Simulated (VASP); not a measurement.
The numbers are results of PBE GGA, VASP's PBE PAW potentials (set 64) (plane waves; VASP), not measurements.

Input for VASP

KPOINTS:
```
Automatic mesh
0
Gamma
1 1 1
0 0 0
```

INCAR:
```
! general
SYSTEM   =  Ge216
PREC     =  Normal
ENCUT    =  400
LREAL    =  Auto   ! projection in real space or not
LASPH    =  .True.   ! aspherical one-centre terms
SYMPREC  =  1E-4

! electronic loop
EDIFF    =  1E-6
NELM     =  100
NELMIN   =  4
ALGO     =  Fast   ! Davidson, then RMM-DIIS
LMAXMIX  =  4

! smearing
ISMEAR   =  0
SIGMA    =  0.05   ! width (eV)

! functional
GGA      =  PE

! output
LWAVE    =  .False.
LCHARG   =  .False.
LORBIT   =  11
LVHAR    =  .True.
```

POSCAR:
```
Ge216
17.3510930
  1.0000000163   0.0000000000   0.0000000000
  0.0000000000   1.0000000163   0.0000000000
  0.0000000000   0.0000000000   1.0000000163
Ge
216
Cart
  0.6666670109   0.0000000000   0.0000000000
  0.7500000122   0.0833330014   0.0833330014
  0.8333330136   0.1666670027   0.0000000000
  0.9166670149   0.2500000041   0.0833330014
  0.8333330136   0.0000000000   0.1666670027
  0.9166670149   0.0833330014   0.2500000041
  0.3333330054   0.0000000000   0.0000000000
  0.4166670068   0.0833330014   0.0833330014
  0.5000000081   0.1666670027   0.0000000000
  0.5833330095   0.2500000041   0.0833330014
  0.6666670109   0.3333330054   0.0000000000
  0.7500000122   0.4166670068   0.0833330014
  0.8333330136   0.5000000081   0.0000000000
  0.9166670149   0.5833330095   0.0833330014
  0.5000000081   0.0000000000   0.1666670027
  0.5833330095   0.0833330014   0.2500000041
  0.6666670109   0.1666670027   0.1666670027
  0.7500000122   0.2500000041   0.2500000041
  0.8333330136   0.3333330054   0.1666670027
  0.9166670149   0.4166670068   0.2500000041
  0.6666670109   0.0000000000   0.3333330054
  0.7500000122   0.0833330014   0.4166670068
  0.8333330136   0.1666670027   0.3333330054
  0.9166670149   0.2500000041   0.4166670068
  0.8333330136   0.0000000000   0.5000000081
  0.9166670149   0.0833330014   0.5833330095
  0.0000000000   0.0000000000   0.0000000000
  0.0833330014   0.0833330014   0.0833330014
  0.1666670027   0.1666670027   0.0000000000
  0.2500000041   0.2500000041   0.0833330014
  0.3333330054   0.3333330054   0.0000000000
  0.4166670068   0.4166670068   0.0833330014
  0.5000000081   0.5000000081   0.0000000000
  0.5833330095   0.5833330095   0.0833330014
  0.6666670109   0.6666670109   0.0000000000
  0.7500000122   0.7500000122   0.0833330014
  0.8333330136   0.8333330136   0.0000000000
  0.9166670149   0.9166670149   0.0833330014
  0.1666670027   0.0000000000   0.1666670027
  0.2500000041   0.0833330014   0.2500000041
  0.3333330054   0.1666670027   0.1666670027
  0.4166670068   0.2500000041   0.2500000041
  0.5000000081   0.3333330054   0.1666670027
  0.5833330095   0.4166670068   0.2500000041
  0.6666670109   0.5000000081   0.1666670027
  0.7500000122   0.5833330095   0.2500000041
  0.8333330136   0.6666670109   0.1666670027
  0.9166670149   0.7500000122   0.2500000041
  0.3333330054   0.0000000000   0.3333330054
  0.4166670068   0.0833330014   0.4166670068
  0.5000000081   0.1666670027   0.3333330054
  0.5833330095   0.2500000041   0.4166670068
  0.6666670109   0.3333330054   0.3333330054
  0.7500000122   0.4166670068   0.4166670068
  0.8333330136   0.5000000081   0.3333330054
  0.9166670149   0.5833330095   0.4166670068
  0.5000000081   0.0000000000   0.5000000081
  0.5833330095   0.0833330014   0.5833330095
  0.6666670109   0.1666670027   0.5000000081
  0.7500000122   0.2500000041   0.5833330095
  0.8333330136   0.3333330054   0.5000000081
  0.9166670149   0.4166670068   0.5833330095
  0.6666670109   0.0000000000   0.6666670109
  0.7500000122   0.0833330014   0.7500000122
  0.8333330136   0.1666670027   0.6666670109
  0.9166670149   0.2500000041   0.7500000122
  0.8333330136   0.0000000000   0.8333330136
  0.9166670149   0.0833330014   0.9166670149
  0.0000000000   0.3333330054   0.0000000000
  0.0833330014   0.4166670068   0.0833330014
  0.1666670027   0.5000000081   0.0000000000
  0.2500000041   0.5833330095   0.0833330014
  0.3333330054   0.6666670109   0.0000000000
  0.4166670068   0.7500000122   0.0833330014
  0.5000000081   0.8333330136   0.0000000000
  0.5833330095   0.9166670149   0.0833330014
  0.0000000000   0.1666670027   0.1666670027
  0.0833330014   0.2500000041   0.2500000041
  0.1666670027   0.3333330054   0.1666670027
  0.2500000041   0.4166670068   0.2500000041
  0.3333330054   0.5000000081   0.1666670027
  0.4166670068   0.5833330095   0.2500000041
  0.5000000081   0.6666670109   0.1666670027
  0.5833330095   0.7500000122   0.2500000041
  0.6666670109   0.8333330136   0.1666670027
  0.7500000122   0.9166670149   0.2500000041
  0.0000000000   0.0000000000   0.3333330054
  0.0833330014   0.0833330014   0.4166670068
  0.1666670027   0.1666670027   0.3333330054
  0.2500000041   0.2500000041   0.4166670068
  0.3333330054   0.3333330054   0.3333330054
  0.4166670068   0.4166670068   0.4166670068
  0.5000000081   0.5000000081   0.3333330054
  0.5833330095   0.5833330095   0.4166670068
  0.6666670109   0.6666670109   0.3333330054
  0.7500000122   0.7500000122   0.4166670068
  0.8333330136   0.8333330136   0.3333330054
  0.9166670149   0.9166670149   0.4166670068
  0.1666670027   0.0000000000   0.5000000081
  0.2500000041   0.0833330014   0.5833330095
  0.3333330054   0.1666670027   0.5000000081
  0.4166670068   0.2500000041   0.5833330095
  0.5000000081   0.3333330054   0.5000000081
  0.5833330095   0.4166670068   0.5833330095
  0.6666670109   0.5000000081   0.5000000081
  0.7500000122   0.5833330095   0.5833330095
  0.8333330136   0.6666670109   0.5000000081
  0.9166670149   0.7500000122   0.5833330095
  0.3333330054   0.0000000000   0.6666670109
  0.4166670068   0.0833330014   0.7500000122
  0.5000000081   0.1666670027   0.6666670109
  0.5833330095   0.2500000041   0.7500000122
  0.6666670109   0.3333330054   0.6666670109
  0.7500000122   0.4166670068   0.7500000122
  0.8333330136   0.5000000081   0.6666670109
  0.9166670149   0.5833330095   0.7500000122
  0.5000000081   0.0000000000   0.8333330136
  0.5833330095   0.0833330014   0.9166670149
  0.6666670109   0.1666670027   0.8333330136
  0.7500000122   0.2500000041   0.9166670149
  0.8333330136   0.3333330054   0.8333330136
  0.9166670149   0.4166670068   0.9166670149
  0.0000000000   0.6666670109   0.0000000000
  0.0833330014   0.7500000122   0.0833330014
  0.1666670027   0.8333330136   0.0000000000
  0.2500000041   0.9166670149   0.0833330014
  0.0000000000   0.5000000081   0.1666670027
  0.0833330014   0.5833330095   0.2500000041
  0.1666670027   0.6666670109   0.1666670027
  0.2500000041   0.7500000122   0.2500000041
  0.3333330054   0.8333330136   0.1666670027
  0.4166670068   0.9166670149   0.2500000041
  0.0000000000   0.3333330054   0.3333330054
  0.0833330014   0.4166670068   0.4166670068
  0.1666670027   0.5000000081   0.3333330054
  0.2500000041   0.5833330095   0.4166670068
  0.3333330054   0.6666670109   0.3333330054
  0.4166670068   0.7500000122   0.4166670068
  0.5000000081   0.8333330136   0.3333330054
  0.5833330095   0.9166670149   0.4166670068
  0.0000000000   0.1666670027   0.5000000081
  0.0833330014   0.2500000041   0.5833330095
  0.1666670027   0.3333330054   0.5000000081
  0.2500000041   0.4166670068   0.5833330095
  0.3333330054   0.5000000081   0.5000000081
  0.4166670068   0.5833330095   0.5833330095
  0.5000000081   0.6666670109   0.5000000081
  0.5833330095   0.7500000122   0.5833330095
  0.6666670109   0.8333330136   0.5000000081
  0.7500000122   0.9166670149   0.5833330095
  0.0000000000   0.0000000000   0.6666670109
  0.0833330014   0.0833330014   0.7500000122
  0.1666670027   0.1666670027   0.6666670109
  0.2500000041   0.2500000041   0.7500000122
  0.3333330054   0.3333330054   0.6666670109
  0.4166670068   0.4166670068   0.7500000122
  0.5000000081   0.5000000081   0.6666670109
  0.5833330095   0.5833330095   0.7500000122
  0.6666670109   0.6666670109   0.6666670109
  0.7500000122   0.7500000122   0.7500000122
  0.8333330136   0.8333330136   0.6666670109
  0.9166670149   0.9166670149   0.7500000122
  0.1666670027   0.0000000000   0.8333330136
  0.2500000041   0.0833330014   0.9166670149
  0.3333330054   0.1666670027   0.8333330136
  0.4166670068   0.2500000041   0.9166670149
  0.5000000081   0.3333330054   0.8333330136
  0.5833330095   0.4166670068   0.9166670149
  0.6666670109   0.5000000081   0.8333330136
  0.7500000122   0.5833330095   0.9166670149
  0.8333330136   0.6666670109   0.8333330136
  0.9166670149   0.7500000122   0.9166670149
  0.0000000000   0.8333330136   0.1666670027
  0.0833330014   0.9166670149   0.2500000041
  0.0000000000   0.6666670109   0.3333330054
  0.0833330014   0.7500000122   0.4166670068
  0.1666670027   0.8333330136   0.3333330054
  0.2500000041   0.9166670149   0.4166670068
  0.0000000000   0.5000000081   0.5000000081
  0.0833330014   0.5833330095   0.5833330095
  0.1666670027   0.6666670109   0.5000000081
  0.2500000041   0.7500000122   0.5833330095
  0.3333330054   0.8333330136   0.5000000081
  0.4166670068   0.9166670149   0.5833330095
  0.0000000000   0.3333330054   0.6666670109
  0.0833330014   0.4166670068   0.7500000122
  0.1666670027   0.5000000081   0.6666670109
  0.2500000041   0.5833330095   0.7500000122
  0.3333330054   0.6666670109   0.6666670109
  0.4166670068   0.7500000122   0.7500000122
  0.5000000081   0.8333330136   0.6666670109
  0.5833330095   0.9166670149   0.7500000122
  0.0000000000   0.1666670027   0.8333330136
  0.0833330014   0.2500000041   0.9166670149
  0.1666670027   0.3333330054   0.8333330136
  0.2500000041   0.4166670068   0.9166670149
  0.3333330054   0.5000000081   0.8333330136
  0.4166670068   0.5833330095   0.9166670149
  0.5000000081   0.6666670109   0.8333330136
  0.5833330095   0.7500000122   0.9166670149
  0.6666670109   0.8333330136   0.8333330136
  0.7500000122   0.9166670149   0.9166670149
  0.0000000000   0.8333330136   0.5000000081
  0.0833330014   0.9166670149   0.5833330095
  0.0000000000   0.6666670109   0.6666670109
  0.0833330014   0.7500000122   0.7500000122
  0.1666670027   0.8333330136   0.6666670109
  0.2500000041   0.9166670149   0.7500000122
  0.0000000000   0.5000000081   0.8333330136
  0.0833330014   0.5833330095   0.9166670149
  0.1666670027   0.6666670109   0.8333330136
  0.2500000041   0.7500000122   0.9166670149
  0.3333330054   0.8333330136   0.8333330136
  0.4166670068   0.9166670149   0.9166670149
  0.0000000000   0.8333330136   0.8333330136
  0.0833330014   0.9166670149   0.9166670149
```

POTCAR, in this order: Ge (PBE.64 set). Program: vasp_gam. Read from the step before: WAVECAR.

Output of the run:

File OSZICAR:
```
       N       E                     dE             d eps       ncg     rms          rms(c)
DAV:   1    -0.965484928169E+03   -0.96548E+03   -0.12774E-05  1104   0.251E-03    0.108E-03
RMM:   2    -0.965484927820E+03    0.34935E-06   -0.28317E-07   670   0.538E-04    0.575E-04
RMM:   3    -0.965484927381E+03    0.43848E-06   -0.23841E-08   478   0.270E-04    0.134E-04
RMM:   4    -0.965484927261E+03    0.12028E-06   -0.48417E-09   407   0.244E-04
   1 F= -.96548493E+03 E0= -.96544636E+03  d E =-.771312E-01
```

### OUTCAR
```
------------------------ aborting loop because EDIFF is reached ----------------------------------------
  FORCE on cell =-STRESS in cart. coord.  units (eV):
  Direction    XX          YY          ZZ          XY          YZ          ZX
  --------------------------------------------------------------------------------------
  Total        6.2116934      6.2116934      6.2116934      0.0000000      0.0000000      0.0000000
  in kB        1.9051978      1.9051978      1.9051978      0.0000000      0.0000000      0.0000000
  external PRESSURE =       1.9051978 kB  Pullay stress =       0.0000000 kB
  volume of cell :     5223.73
      direct lattice vectors                 reciprocal lattice vectors
    17.351093282  0.000000000  0.000000000     0.057633256  0.000000000  0.000000000
     0.000000000 17.351093282  0.000000000     0.000000000  0.057633256  0.000000000
     0.000000000  0.000000000 17.351093282     0.000000000  0.000000000  0.057633256
 POSITION                                       TOTAL-FORCE (eV/Angst)
 -----------------------------------------------------------------------------------
     11.56740      0.00000      0.00000        -0.000000      0.000000     -0.000000
     13.01332      1.44592      1.44592        -0.000000      0.000000      0.000000
     14.45924      2.89185      0.00000        -0.000000     -0.000000     -0.000000
     15.90517      4.33777      1.44592        -0.000000      0.000000     -0.000000
     14.45924      0.00000      2.89185        -0.000000      0.000000     -0.000000
     15.90517      1.44592      4.33777        -0.000000      0.000000     -0.000000
      5.78369      0.00000      0.00000         0.000000      0.000000      0.000000
      7.22963      1.44592      1.44592        -0.000000      0.000000      0.000000
      8.67555      2.89185      0.00000        -0.000000     -0.000000     -0.000000
     10.12147      4.33777      1.44592         0.000000      0.000000     -0.000000
     11.56740      5.78369      0.00000        -0.000000      0.000000     -0.000000
     13.01332      7.22963      1.44592        -0.000000     -0.000000     -0.000000
     14.45924      8.67555      0.00000         0.000000      0.000000     -0.000000
     15.90517     10.12147      1.44592        -0.000000      0.000000      0.000000
      8.67555      0.00000      2.89185        -0.000000      0.000000     -0.000000
     10.12147      1.44592      4.33777         0.000000      0.000000     -0.000000
     11.56740      2.89185      2.89185        -0.000000     -0.000000     -0.000000
     13.01332      4.33777      4.33777        -0.000000      0.000000     -0.000000
     14.45924      5.78369      2.89185        -0.000000     -0.000000     -0.000000
     15.90517      7.22963      4.33777        -0.000000      0.000000      0.000000
     11.56740      0.00000      5.78369        -0.000000      0.000000     -0.000000
     13.01332      1.44592      7.22963        -0.000000      0.000000     -0.000000
     14.45924      2.89185      5.78369         0.000000      0.000000      0.000000
     15.90517      4.33777      7.22963         0.000000      0.000000      0.000000
     14.45924      0.00000      8.67555         0.000000      0.000000     -0.000000
     15.90517      1.44592     10.12147        -0.000000      0.000000      0.000000
      0.00000      0.00000      0.00000        -0.000000      0.000000     -0.000000
      1.44592      1.44592      1.44592        -0.000000      0.000000     -0.000000
      2.89185      2.89185      0.00000        -0.000000     -0.000000      0.000000
      4.33777      4.33777      1.44592        -0.000000      0.000000     -0.000000
      5.78369      5.78369      0.00000         0.000000     -0.000000      0.000000
      7.22963      7.22963      1.44592        -0.000000      0.000000     -0.000000
      8.67555      8.67555      0.00000        -0.000000      0.000000     -0.000000
     10.12147     10.12147      1.44592        -0.000000      0.000000     -0.000000
     11.56740     11.56740      0.00000        -0.000000     -0.000000      0.000000
     13.01332     13.01332      1.44592        -0.000000      0.000000      0.000000
     14.45924     14.45924      0.00000         0.000000      0.000000      0.000000
     15.90517     15.90517      1.44592        -0.000000     -0.000000     -0.000000
      2.89185      0.00000      2.89185         0.000000      0.000000      0.000000
      4.33777      1.44592      4.33777        -0.000000      0.000000      0.000000
      5.78369      2.89185      2.89185        -0.000000      0.000000      0.000000
      7.22963      4.33777      4.33777        -0.000000      0.000000     -0.000000
      8.67555      5.78369      2.89185        -0.000000      0.000000     -0.000000
     10.12147      7.22963      4.33777        -0.000000      0.000000     -0.000000
     11.56740      8.67555      2.89185        -0.000000      0.000000      0.000000
     13.01332     10.12147      4.33777        -0.000000      0.000000      0.000000
     14.45924     11.56740      2.89185        -0.000000     -0.000000      0.000000
     15.90517     13.01332      4.33777        -0.000000      0.000000     -0.000000
      5.78369      0.00000      5.78369         0.000000      0.000000      0.000000
      7.22963      1.44592      7.22963         0.000000      0.000000     -0.000000
      8.67555      2.89185      5.78369        -0.000000     -0.000000     -0.000000
     10.12147      4.33777      7.22963         0.000000      0.000000     -0.000000
     11.56740      5.78369      5.78369        -0.000000      0.000000      0.000000
     13.01332      7.22963      7.22963        -0.000000      0.000000     -0.000000
     14.45924      8.67555      5.78369         0.000000      0.000000      0.000000
     15.90517     10.12147      7.22963        -0.000000      0.000000     -0.000000
      8.67555      0.00000      8.67555        -0.000000      0.000000     -0.000000
     10.12147      1.44592     10.12147         0.000000      0.000000     -0.000000
     11.56740      2.89185      8.67555        -0.000000     -0.000000      0.000000
     13.01332      4.33777     10.12147        -0.000000      0.000000     -0.000000
     14.45924      5.78369      8.67555        -0.000000     -0.000000      0.000000
     15.90517      7.22963     10.12147         0.000000      0.000000      0.000000
     11.56740      0.00000     11.56740        -0.000000      0.000000      0.000000
     13.01332      1.44592     13.01332        -0.000000     -0.000000      0.000000
     14.45924      2.89185     11.56740         0.000000      0.000000     -0.000000
     15.90517      4.33777     13.01332        -0.000000      0.000000      0.000000
     14.45924      0.00000     14.45924        -0.000000      0.000000     -0.000000
     15.90517      1.44592     15.90517        -0.000000      0.000000     -0.000000
      0.00000      5.78369      0.00000        -0.000000      0.000000      0.000000
      1.44592      7.22963      1.44592         0.000000      0.000000      0.000000
      2.89185      8.67555      0.00000        -0.000000      0.000000      0.000000
      4.33777     10.12147      1.44592        -0.000000      0.000000      0.000000
      5.78369     11.56740      0.00000         0.000000      0.000000      0.000000
      7.22963     13.01332      1.44592        -0.000000      0.000000     -0.000000
      8.67555     14.45924      0.00000        -0.000000      0.000000      0.000000
     10.12147     15.90517      1.44592        -0.000000      0.000000      0.000000
      0.00000      2.89185      2.89185        -0.000000      0.000000      0.000000
      1.44592      4.33777      4.33777        -0.000000      0.000000      0.000000
      2.89185      5.78369      2.89185        -0.000000      0.000000      0.000000
      4.33777      7.22963      4.33777        -0.000000     -0.000000      0.000000
      5.78369      8.67555      2.89185         0.000000      0.000000     -0.000000
      7.22963     10.12147      4.33777        -0.000000      0.000000     -0.000000
      8.67555     11.56740      2.89185        -0.000000     -0.000000      0.000000
     10.12147     13.01332      4.33777         0.000000      0.000000      0.000000
     11.56740     14.45924      2.89185        -0.000000      0.000000      0.000000
     13.01332     15.90517      4.33777        -0.000000      0.000000      0.000000
      0.00000      0.00000      5.78369        -0.000000      0.000000      0.000000
      1.44592      1.44592      7.22963        -0.000000      0.000000      0.000000
      2.89185      2.89185      5.78369        -0.000000     -0.000000     -0.000000
      4.33777      4.33777      7.22963        -0.000000      0.000000      0.000000
      5.78369      5.78369      5.78369         0.000000      0.000000      0.000000
      7.22963      7.22963      7.22963         0.000000     -0.000000     -0.000000
      8.67555      8.67555      5.78369        -0.000000      0.000000      0.000000
     10.12147     10.12147      7.22963        -0.000000      0.000000      0.000000
     11.56740     11.56740      5.78369        -0.000000     -0.000000      0.000000
     13.01332     13.01332      7.22963        -0.000000      0.000000      0.000000
...
```
(Selected blocks of OUTCAR.)

The supercell is sampled at Γ alone, which is coarse: total energies, pressure and levels can be off, energies of defects by several tenths of an eV.

The cell is a supercell, built from Ge (diamond).
